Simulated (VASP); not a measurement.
VASP runs on Zn (hcp) share one base input (PBE GGA, plane waves, VASP's PBE PAW potentials (set 64)) and change the settings named in each case.

### INCAR
```
SYSTEM = Zn
PREC = Accurate; ENCUT = 400; LREAL = F
LASPH = T
EDIFF = 1E-6; NELM = 100; ALGO = Normal
LMAXMIX = 4
ISMEAR = 1; SIGMA = 0.1
GGA = PE
ISIF = 2
LWAVE = F; LCHARG = F
```

### KPOINTS
```
K-points
0
Gamma
 14 14 7
0 0 0
```

File POSCAR:
```
Zn
4.8150170
  0.2814866490  -0.4849922648   0.0000000000
  0.2814866490   0.4849922648   0.0000000000
  0.0000000000   0.0000000000   1.0000000000
Zn
2
Cart
  0.2814866490   0.1616644116   0.2500000000
  0.3005224651  -0.1616644116   0.7500000000
```

POTCAR, in this order: Zn (PBE.64 set). Program: vasp_std.

```
change                           E(σ→0) (eV/atom)  −TS (eV)  irreducible k-points
-------------------------------  ----------------  --------  --------------------
base run                                  -1.1016   -0.0005                   400
KPOINTS 10×10×5 Γ-centred mesh            -1.1037   -0.0009                   156
KPOINTS 12×12×6 Γ-centred mesh            -1.0843   -0.0012                   296
KPOINTS 13×13×6 Γ-centred mesh            -1.1061    0.0000                   340
KPOINTS 15×15×8 Γ-centred mesh            -1.0956    0.0003                   565
KPOINTS 17×17×8 Γ-centred mesh            -1.0996   -0.0003                   725
KPOINTS 19×19×10 Γ-centred mesh           -1.1027    0.0003                  1086
KPOINTS 20×20×10 Γ-centred mesh           -1.1005    0.0000                  1212
```

The energy goes up and down with the mesh rather than converging steadily: the 12×12×6 mesh gives the highest value, -1.0843 eV/atom, and the 13×13×6 mesh the lowest, -1.1061 eV/atom.

Left out are runs that ran out of time, are held back, or changed the cell or the kind of run, fixed moments of cells without a moment, rows past the twelfth, gaps on odd meshes, pressures of charged cells and columns that move by less than the noise.

The compound is Zn in the hcp structure. The cell was not relaxed at this level, it is distorted from the ideal structure.
